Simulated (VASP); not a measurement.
The numbers below are computed, except where a source is named.
# Dipole of a molecule: plain input against converged settings

Plain means here: program defaults, 6 A between images, energy correction only. The error is the difference from a run with the tightest settings of the same material. Wanted: dipole moment within 0.02 D; HOMO under the vacuum level within 0.05 eV; forces within 0.02 eV/Å.

| Material | Functional | Dipole moment: error (D) | HOMO under the vacuum level: error (eV) | Forces: error (eV/Å) | Worst error over its tolerance |
|---|---|---|---|---|---|
| CsI (molecule in box) | B3LYP | 1.250 | 0.155 | 0.265 | 63 |
| TlBr (molecule in box) | r2SCAN | 0.579 | 0.060 | 0.177 | 29 |
| KF (molecule in box) | PBE | 0.300 | 0.120 | 0.213 | 15 |
| GeSe (molecule in box) | PBE | 0.133 | 0.062 | 0.306 | 15 |
| SiICl₃ (molecule in box) | HSE06 | 0.108 | 0.002 | 0.040 | 5.4 |
| AgCl (molecule in box) | B3LYP | 0.216 | 0.090 | 0.096 | 11 |

6 of the 6 plain inputs miss the tolerance; the largest miss is CsI (molecule in box), at 63 times it.

Run times: 6 timed runs behind this (inputs of 2 to 5 atoms) needed 9.2 to 41 min of wall time each (median 27 min), on 4 MPI ranks of various AMD EPYC and Intel Xeon processors. The hosts were shared with other jobs, which can slow a run.
